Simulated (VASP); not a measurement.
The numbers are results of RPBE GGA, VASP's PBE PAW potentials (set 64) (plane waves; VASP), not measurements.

The input files of a VASP run:

POSCAR:
```
BN
1
    1.2493995077    -2.1640238201     0.0000000000
    1.2493995077     2.1640238201     0.0000000000
    0.0000000000     0.0000000000     8.9391816548
B N
2 2
Direct
  0.3333330000   0.6666670000   0.2500000000
  0.6666670000   0.3333330000   0.7500000000
  0.6666670000   0.3333330000   0.2500000000
  0.3333330000   0.6666670000   0.7500000000
```

### KPOINTS
```
Automatic mesh
0
Gamma
10 10 3
0 0 0
```

INCAR:
```
SYSTEM  =  BN
PREC  =  Accurate; ENCUT  =  520; LREAL  =  .FALSE.
LASPH  =  .TRUE.
EDIFF  =  1E-7; NELM  =  100; ALGO  =  Normal
ISMEAR  =  0; SIGMA  =  0.05
GGA  =  RP
IBRION  =  2; NSW  =  30; ISIF  =  4
EDIFFG  =  -0.01
LWAVE  =  .FALSE.; LCHARG  =  .FALSE.
```

POTCAR, in this order: B N (PBE.64 set). Program: vasp_std.

What VASP printed:

OSZICAR:
```
       N       E                     dE             d eps       ncg     rms          rms(c)
DAV:   1     0.788547790636E+02    0.78855E+02   -0.78198E+03   672   0.118E+03
DAV:   2    -0.312384205492E+02   -0.11009E+03   -0.10170E+03   996   0.254E+02
DAV:   3    -0.374485916848E+02   -0.62102E+01   -0.61736E+01   852   0.669E+01
DAV:   4    -0.375367488412E+02   -0.88157E-01   -0.88068E-01   856   0.869E+00
DAV:   5    -0.375384556922E+02   -0.17069E-02   -0.17066E-02   840   0.119E+00    0.114E+01
DAV:   6    -0.342383936624E+02    0.33001E+01   -0.79035E+00   796   0.232E+01    0.523E+00
DAV:   7    -0.339136314396E+02    0.32476E+00   -0.62824E-01   868   0.654E+00    0.323E+00
DAV:   8    -0.338094563000E+02    0.10418E+00   -0.38688E-01   836   0.464E+00    0.519E-01
DAV:   9    -0.338084417696E+02    0.10145E-02   -0.18228E-02   808   0.122E+00    0.200E-01
DAV:  10    -0.338104464479E+02   -0.20047E-02   -0.33062E-03   704   0.590E-01    0.519E-02
DAV:  11    -0.338103864664E+02    0.59982E-04   -0.50985E-04   752   0.259E-01    0.288E-02
DAV:  12    -0.338103838559E+02    0.26105E-05   -0.43460E-05   852   0.617E-02    0.616E-03
DAV:  13    -0.338103846439E+02   -0.78805E-06   -0.54231E-06   792   0.196E-02    0.292E-03
DAV:  14    -0.338103845766E+02    0.67366E-07   -0.41393E-07   804   0.604E-03
   1 F= -.33810385E+02 E0= -.33810385E+02  d E =-.338104E+02
       N       E                     dE             d eps       ncg     rms          rms(c)
DAV:   1    -0.339040950356E+02   -0.93710E-01   -0.33037E+00   684   0.163E+01    0.114E+00
DAV:   2    -0.338585297105E+02    0.45565E-01   -0.48329E-02   756   0.194E+00    0.645E-01
DAV:   3    -0.338356897929E+02    0.22840E-01   -0.42514E-02   832   0.154E+00    0.162E-01
DAV:   4    -0.338344812030E+02    0.12086E-02   -0.29746E-03   824   0.498E-01    0.558E-02
DAV:   5    -0.338343831263E+02    0.98077E-04   -0.11347E-03   856   0.282E-01    0.582E-02
DAV:   6    -0.338342716306E+02    0.11150E-03   -0.25463E-04   756   0.151E-01    0.608E-03
DAV:   7    -0.338342719056E+02   -0.27505E-06   -0.17068E-05   840   0.366E-02    0.682E-03
DAV:   8    -0.338342717282E+02    0.17748E-06   -0.62437E-07   828   0.765E-03    0.369E-03
DAV:   9    -0.338342717209E+02    0.72796E-08   -0.23544E-07   752   0.460E-03
   2 F= -.33834272E+02 E0= -.33834272E+02  d E =-.238871E-01
```

### OUTCAR
```
------------------------ aborting loop because EDIFF is reached ----------------------------------------
  FORCE on cell =-STRESS in cart. coord.  units (eV):
  Direction    XX          YY          ZZ          XY          YZ          ZX
  --------------------------------------------------------------------------------------
  Total        0.0735113      0.0735113      0.0758493     -0.0000000     -0.0000000      0.0000000
  in kB        2.4365407      2.4365416      2.5140320     -0.0000000     -0.0000000      0.0000000
  external PRESSURE =       2.4623715 kB  Pullay stress =       0.0000000 kB
  volume of cell :       48.34
      direct lattice vectors                 reciprocal lattice vectors
     1.261800465 -2.185502935 -0.000000000     0.396259166 -0.228780292  0.000000000
     1.261800465  2.185502935  0.000000000     0.396259166  0.228780292  0.000000000
    -0.000000000 -0.000000000  8.764336689     0.000000000 -0.000000000  0.114098766
  FREE ENERGIE OF THE ION-ELECTRON SYSTEM (eV)
  ---------------------------------------------------
  free  energy   TOTEN  =       -33.8342717209 eV

  energy  without entropy=      -33.8342717209  energy(sigma->0) =      -33.83427172

 reached required accuracy - stopping structural energy minimisation
```
(Selected blocks of OUTCAR.)

### CONTCAR
```
BN
   1.00000000000000
     1.2618004647115806   -2.1855029352086954   -0.0000000000000000
     1.2618004647115806    2.1855029352086954    0.0000000000000000
    -0.0000000000000000   -0.0000000000000000    8.7643366893274806
  B               N
     2     2
Direct
     0.3333330000000032    0.6666669999999968    0.2500000000000000
     0.6666669999999968    0.3333330000000032    0.7500000000000000
     0.6666669999999968    0.3333330000000032    0.2500000000000000
     0.3333330000000032    0.6666669999999968    0.7500000000000000
```

File OUTCAR:
```
 val. band max:        0.2299543954   @ k =   0.3000   0.3000   0.0000

 cond. band min:       4.8966954980   @ k =   0.0000   0.0000   0.0000


 Fermi energy:         0.4402377327

 k-point     1 :       0.0000    0.0000    0.0000
  band No.  band energies     occupation
      1     -17.2466      2.00000
      2     -17.2228      2.00000
      3      -4.9419      2.00000
      4      -4.5164      2.00000
      5      -0.9788      2.00000
      6      -0.9787      2.00000
      7      -0.9773      2.00000
      8      -0.9772      2.00000
      9       4.8967      0.00000
     10       7.9138      0.00000
     11       9.8634      0.00000
     12      11.8167      0.00000

 k-point     2 :       0.1000   -0.0000    0.0000
  band No.  band energies     occupation
      1     -17.0573      2.00000
      2     -17.0343      2.00000
      3      -4.6858      2.00000
      4      -4.2682      2.00000
      5      -1.7681      2.00000
      6      -1.7644      2.00000
      7      -1.3337      2.00000
      8      -1.3318      2.00000
      9       5.2344      0.00000
     10       8.0857      0.00000
     11      10.1932      0.00000
     12      11.6765      0.00000

 k-point     3 :       0.2000   -0.0000    0.0000
  band No.  band energies     occupation
      1     -16.5059      2.00000
      2     -16.4848      2.00000
      3      -3.9347      2.00000
      4      -3.6325      2.00000
      5      -3.6275      2.00000
      6      -3.5426      2.00000
      7      -2.1338      2.00000
      8      -2.1314      2.00000
      9       6.1520      0.00000
     10       8.3911      0.00000
     11      10.4604      0.00000
     12      10.5111      0.00000

 k-point     4 :       0.3000    0.0000    0.0000
  band No.  band energies     occupation
      1     -15.6585      2.00000
      2     -15.6409      2.00000
      3      -5.7905      2.00000
      4      -5.7871      2.00000
      5      -2.9496      2.00000
      6      -2.9468      2.00000
...
```

Without a dispersion term in the relaxation, distances and binding between the weakly bound layers, chains or molecules are unreliable, and so is what depends on them.

The compound is BN in the hex structure. This cell is one point of a volume scan, at 0.97 of the reference volume. Symmetry was kept, so distortions that lower it aren't found. The band edges printed are the extremes on the 10 × 10 × 3 mesh, which misses the K point (1/3, 1/3, 0), so the true edges and gap can differ.
